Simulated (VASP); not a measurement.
# Cd5Au3 (I4/mmm) in VASP: a series of runs

Cd5Au3 is run at these levels: PBEsol+D4; tasks: single point, relaxation of cell and atoms.

All numbers are computed with VASP 6.6.1; they aren't measurements. Logs are shortened: lines on timing, memory, paths and dates and some standing lists are left out, and cuts for length are marked.

## Step 1: The cell of the first run

The structure is tetragonal, space group I4/mmm (No. 139). Conventional cell: a = 5.955 Å, b = 5.955 Å, c = 8.189 Å, α = 90.00°, β = 90.00°, γ = 90.00°. Cd (site symmetry 4/mmm) has 8 Cd at 2.94 Å and 4 Au at 2.98 Å within 3.9 Å. Within 3.9 Å of Cd (site symmetry 2/m) lie 6 Cd at 2.94 to 2.98 Å and 6 Au at 2.94 Å. Au (site symmetry mmm) has 10 Cd at 2.94 to 2.98 Å and 2 Au at 2.98 Å within 3.9 Å. Au (site symmetry 4/mmm) has 8 Cd at 2.94 Å and 4 Au at 2.98 Å within 3.9 Å.

## Step 2: Single point, PBEsol+D4

File INCAR:

```
  ALGO = Normal
  EDIFF = 1E-6
  ENCUT = 500
  GGA = PS
  GGA_COMPAT = False
  ISIF = 2
  ISMEAR = -1
  IVDW = 13
  LASPH = True
  LCHARG = True
  LELF = True
  LREAL = False
  LVHAR = True
  LWAVE = False
  NBANDS = 56
  NELM = 120
  PREC = Accurate
  SIGMA = 0.05
```

File KPOINTS:

```
k-points
0
Gamma
  5 5 5
```

File POSCAR:

```
Cd5Au3
1.0
    0.0000000000      4.0944504133      4.2109014963
    4.2109014963      0.0000000000      4.2109014963
    4.2109014963      4.0944504133      0.0000000000
Cd Au
5 3
Direct
    0.0000000000      0.0000000000      0.0000000000
    0.0000000000      0.0000000000      0.5000000000
    0.0000000000      0.5000000000      0.5000000000
    0.5000000000      0.0000000000      0.0000000000
    0.5000000000      0.5000000000      0.0000000000
    0.0000000000      0.5000000000      0.0000000000
    0.5000000000      0.0000000000      0.5000000000
    0.5000000000      0.5000000000      0.5000000000
```

Potentials or basis: VASP PAW PBE potentials, release 64 (Cd, Au).

On the command line:

```sh
> cat potpaw_PBE.64/Cd/POTCAR potpaw_PBE.64/Au/POTCAR > POTCAR
> mpirun -np 1 vasp_std > vasp.out
```

OUTCAR:

```text
EDIFF = 1E-6
   ENCUT = 500
   GGA = PS
   ISIF = 2
   ISMEAR = -1
   IVDW = 13
   LASPH = True
   LREAL = False
   NELM = 120
   PREC = Accurate

 ion  position               nearest neighbor table
   1  0.000  0.000  0.000-   2 2.94   4 2.94   2 2.94   3 2.94   3 2.94   5 2.94   4 2.94   5 2.94
                             6 2.98   6 2.98   7 2.98   7 2.98
   2  0.000  0.000  0.500-   1 2.94   7 2.94   1 2.94   6 2.94   6 2.94   8 2.94   7 2.94   8 2.94
                             3 2.98   4 2.98   3 2.98   4 2.98
   3  0.000  0.500  0.500-   6 2.94   8 2.94   1 2.94   6 2.94   1 2.94   7 2.94   7 2.94   8 2.94
                             2 2.98   5 2.98   5 2.98   2 2.98
   4  0.500  0.000  0.000-   1 2.94   7 2.94   7 2.94   8 2.94   6 2.94   8 2.94   1 2.94   6 2.94
                             2 2.98   5 2.98   2 2.98   5 2.98
   5  0.500  0.500  0.000-   6 2.94   8 2.94   7 2.94   8 2.94   1 2.94   7 2.94   1 2.94   6 2.94
                             3 2.98   4 2.98   3 2.98   4 2.98
   6  0.000  0.500  0.000-   3 2.94   5 2.94   2 2.94   3 2.94   2 2.94   4 2.94   4 2.94   5 2.94
                             8 2.98   1 2.98   1 2.98   8 2.98
   7  0.500  0.000  0.500-   2 2.94   4 2.94   4 2.94   5 2.94   3 2.94   5 2.94   2 2.94   3 2.94
                             8 2.98   1 2.98   8 2.98   1 2.98
   8  0.500  0.500  0.500-   3 2.94   5 2.94   4 2.94   5 2.94   2 2.94   4 2.94   2 2.94   3 2.94
                             7 2.98   7 2.98   6 2.98   6 2.98

  LATTYP: Found a body centered tetragonal cell.
 ALAT       =     5.9551140059
 C/A-ratio  =     1.3751039558

  Lattice vectors:

 A1 = (   0.0000000000,  -4.0944504133,   4.2109014963)
 A2 = (   0.0000000000,  -4.0944504133,  -4.2109014963)
 A3 = (   4.2109014963,   4.0944504133,   0.0000000000)

Analysis of symmetry for initial positions (statically):
=====================================================================
 Subroutine PRICEL returns:
 Original cell was already a primitive cell.

 Routine SETGRP: Setting up the symmetry group for a
 body centered tetragonal supercell.

 Subroutine GETGRP returns: Found 16 space group operations
 (whereof 16 operations were pure point group operations)
 out of a pool of 16 trial point group operations.

The static configuration has the point symmetry D_4h.

Analysis of symmetry for dynamics (positions and initial velocities):
=====================================================================
 Subroutine PRICEL returns:
 Original cell was already a primitive cell.
[... 118 lines left out ...]
   NFREE  =      0    steps in history (QN), initial steepest desc. (CG)
   ISIF   =      2    stress and relaxation
   ISYM   =      2    0-nonsym 1-usesym 2-fastsym
   POTIM  = 0.5000    time-step for ionic-motion
   TEBEG  =    0.0;   TEEND  =   0.0 temperature during run
   PSTRESS=    0.0 pullay stress
   NELECT =      93.0000    total number of electrons
   NUPDOWN=      -1.0000    fix difference up-down
   EMIN   =  10.00;   EMAX   =-10.00  energy-range for DOS
   EFERMI =   0.00;   METHOD = LEGACY
   ISMEAR =    -1;   SIGMA  =   0.05  broadening in eV -4-tet -1-fermi 0-gaus
   EFERMI_NEDOS =   21; number of points for ismear=-14 and -15
   IALGO  =     38    algorithm
   IMIX   =      4    mixing-type and parameters
     AMIX     =   0.40;   BMIX     =  1.00
     AMIX_MAG =   1.60;   BMIX_MAG =  1.00
  volume/ion in A,a.u.               =      18.15       122.48
  Fermi-wavevector in a.u.,A,eV,Ry     =   1.411163  2.666712 27.094389  1.991381
  Thomas-Fermi vector in A             =   2.533043
   LORBIT       =      0    0 simple, 1 ext, 2 COOP (PROOUT), +10 PAW based schemes
   GGA     = PS    functional components
   LHFCALC =     F    Hartree Fock is set to
   AEXX    =    0.0000 exact exchange contribution
   IVDW    =    13    specifies the selected vdW correction
   LEPSILON=     F    determine dielectric tensor
   LRPA    =     F    only Hartree local field effects (RPA)
 non-spin polarized calculation
  energy-cutoff  :      500.00
  volume of cell :      145.20
 maximum number of plane-waves:      3711
 NGX is ok and might be reduce to    48
   NGX = 21   NGY = 21   NGZ = 21

 number of electron      93.0000026 magnetization

 Free energy of the ion-electron system (eV)
  ---------------------------------------------------
  ext. energy  EPLUGINS =         0.00000000
  ---------------------------------------------------
  free energy    TOTEN  =       -18.73171552 eV

  energy without entropy =      -18.71723456  energy(sigma->0) =      -18.72447504

 E-fermi :   5.8218     XC(G=0): -12.3029

 val. band max:        5.8217655586   @ k =  -0.4000   0.2000   0.0000
 cond. band min:       5.9348924211   @ k =   0.2000   0.2000   0.0000
 fundamental gap:      0.1131268626
 Fermi energy:         5.8217798317

 k-point     1 :       0.0000    0.0000    0.0000
  band No.  band energies     occupation
      1      -4.4401      2.00000
      2      -4.4163      2.00000
      3      -4.3454      2.00000
      4      -4.3454      2.00000
      5      -4.2484      2.00000
      6      -4.1254      2.00000
[... 1051 lines left out ...]
     55      11.9911      0.00000
     56      12.4016      0.00000

------------------------ aborting loop because EDIFF is reached ----------------------------------------

  DFT-D4 for vdW energy calculation

  Edisp (eV):   -2.54765

  FORCE on cell =-STRESS in cart. coord.  units (eV):
  Direction    XX          YY          ZZ          XY          YZ          ZX
  --------------------------------------------------------------------------------------
  -------------------------------------------------------------------------------------
  Total       0.45904     0.54566     0.45904    -0.00000    -0.00000     0.00000
  in kB       5.06506     6.02086     5.06506    -0.00000    -0.00000     0.00000
  external pressure =        5.38 kB  Pullay stress =        0.00 kB

 VOLUME and BASIS-vectors are now :
 -----------------------------------------------------------------------------
  energy-cutoff  :      500.00
  volume of cell :      145.20
      direct lattice vectors                 reciprocal lattice vectors
     0.000000000  4.094450413  4.210901496    -0.118739420  0.122116511  0.118739420
     4.210901496  0.000000000  4.210901496     0.118739420 -0.122116511  0.118739420
     4.210901496  4.094450413  0.000000000     0.118739420  0.122116511 -0.118739420

 POSITION                                       TOTAL-FORCE (eV/Angst)
 -----------------------------------------------------------------------------------
      0.00000      0.00000      0.00000        -0.000000      0.000000      0.000000
      2.10545      2.04723      0.00000         0.000000     -0.000000      0.000000
      4.21090      2.04723      2.10545        -0.000000      0.000000     -0.000000
      0.00000      2.04723      2.10545        -0.000000      0.000000      0.000000
      2.10545      2.04723      4.21090         0.000000      0.000000      0.000000
      2.10545      0.00000      2.10545        -0.000000      0.000000      0.000000
      2.10545      4.09445      2.10545        -0.000000     -0.000000      0.000000
      4.21090      4.09445      4.21090        -0.000000      0.000000      0.000000
 -----------------------------------------------------------------------------------
    total drift:                                0.000000      0.000000      0.000000

  FREE ENERGIE OF THE ION-ELECTRON SYSTEM (eV)
  ---------------------------------------------------
  free  energy   TOTEN  =       -21.2793617432 eV

  energy  without entropy=      -21.2648807784  energy(sigma->0) =      -21.27212126
```

stdout:

```text
POSCAR found type information on POSCAR CdAu
 POSCAR found :  2 types and       8 ions
 scaLAPACK will be used
 -----------------------------------------------------------------------------
|                                                                             |
|                                                                             |
|     You enforced a specific xc type in the INCAR file but a different       |
|     I HOPE YOU KNOW WHAT YOU ARE DOING!                                     |
|                                                                             |
 -----------------------------------------------------------------------------

 LDA part: xc-table for (Slater+PW92), standard interpolation
 POSCAR, INCAR and KPOINTS ok, starting setup
 FFT: planning ... GRIDC
 FFT: planning ... GRID_SOFT
 FFT: planning ... GRID
 WAVECAR not read
 entering main loop
```

Run time: 94 s. Hardware: 1 thread of Intel Xeon 6975P-C (Granite Rapids), shared host; peak memory 0.38 GiB.

Results:

* Free energy: -21.2794 eV
* Pressure: 0.5 GPa
* Band gap on the k mesh: zero (an odd number of electrons rules out a gap without spin polarisation)
* Dispersion energy per atom: -0.318 eV

Levels at points of the mesh, in eV from the Fermi level:
```tsv
k point	band 43	band 44	band 45	band 46	band 47	band 48	band 49	band 50
(0.00, 0.00, 0.00)	-2.45	-2.25	-2.25	-0.71	-0.71	-0.25	-0.13	0.40
```

Caveat: the PAW data sets were made with another functional, which shifts forces and pressure a little; spin-orbit coupling is left out, which moves the levels of the heavy elements.

## Step 3: Relaxation of cell and atoms, PBEsol+D4

This run uses another cell than the first one, of 19.72 Å³/atom.

File INCAR:

```
SYSTEM = Cd5Au3
ALGO = Normal
EDIFF = 1E-7
EDIFFG = -0.02
ENCUT = 500
GGA = PS
GGA_COMPAT = .FALSE.
IBRION = 2
ISIF = 3
ISMEAR = -1
IVDW = 13
LASPH = .TRUE.
LCHARG = .FALSE.
LREAL = .FALSE.
LWAVE = .FALSE.
NELM = 120
NELMIN = 4
NSW = 60
PREC = Accurate
SIGMA = 0.05
```

File KPOINTS:

```
k-points
0
G
  5 5 5
  0 0 0
```

POSCAR, as its differences from that of step 2:

```diff
@@ -2,5 +2,5 @@
 1.0
-    0.0000000000      4.0944504133      4.2109014963
-    4.2109014963      0.0000000000      4.2109014963
-    4.2109014963      4.0944504133      0.0000000000
+    0.0000000000      4.2887500000      4.2887500000
+    4.2887500000      0.0000000000      4.2887500000
+    4.2887500000      4.2887500000      0.0000000000
 Cd Au
```

Potentials or basis: VASP PAW PBE potentials, release 64 (Cd, Au).

On the command line:

```sh
> cat potpaw_PBE.64/Cd/POTCAR potpaw_PBE.64/Au/POTCAR > POTCAR
> mpirun -np 1 vasp_std > vasp.out
```

Wall time 9.5 min (1 thread of Intel Xeon 6975P-C (Granite Rapids), shared host); peak memory 0.43 GiB.

It converged, with:

| Property | Result |
| --- | --- |
| Free energy | -21.2843 eV |
| Relaxed volume | 18.23 Å³/atom |
| Relaxed cell | a = 5.883 Å, b = 5.962 Å, c = 5.883 Å, α = 59.56°, β = 60.88°, γ = 59.56° |
| Space group after relaxing (to 0.1 Å) | I4/mmm (No. 139) |
| Energy gained by relaxing | 38.5 meV/atom |
| Ionic steps | 8 |
| Pressure after relaxing | 0.0 GPa |
| Band gap on the k mesh | zero (an odd number of electrons rules out a gap without spin polarisation) |
| Dispersion energy per atom | -0.317 eV |

The path:
| step | energy change (eV) | largest force (eV/Å) | pressure (GPa) | volume (Å³) |
| --- | --- | --- | --- | --- |
| 1 | 0.0000 | 0.0000 | -7.27 | 157.77 |
| 2 | -0.1391 | 0.0000 | 7.19 | 138.19 |
| 3 | -0.2991 | 0.0000 | -0.02 | 145.84 |
| 4 | -0.2990 | 0.0000 | 0.17 | 145.61 |
| 5 | -0.3023 | 0.0000 | 0.17 | 145.62 |
| 6 | -0.3077 | 0.0000 | 0.20 | 145.61 |
| 7 | -0.3074 | 0.0000 | -0.35 | 146.31 |
| 8 | -0.3079 | 0.0000 | -0.01 | 145.87 |

Final structure:
```
Cd Au
1.0
     0.00000    4.10424    4.21547
     4.21547    0.00000    4.21547
     4.21547    4.10424    0.00000
Cd Au
5 3
Cartesian
  0.0000 0.0000 0.0000
  2.1077 2.0521 0.0000
  4.2155 2.0521 2.1077
  0.0000 2.0521 2.1077
  6.3232 6.1564 4.2155
  2.1077 0.0000 2.1077
  2.1077 4.1042 2.1077
  4.2155 4.1042 4.2155
```

Levels at points of the mesh, in eV from the Fermi level:
```
           k point  band 43  band 44  band 45  band 46  band 47  band 48  band 49  band 50
(0.00, 0.00, 0.00)    -2.43    -2.23    -2.23    -0.69    -0.69    -0.26    -0.14     0.38
```

Caveat: the PAW data sets were made with another functional, which shifts forces and pressure a little; spin-orbit coupling is left out, which moves the levels of the heavy elements.
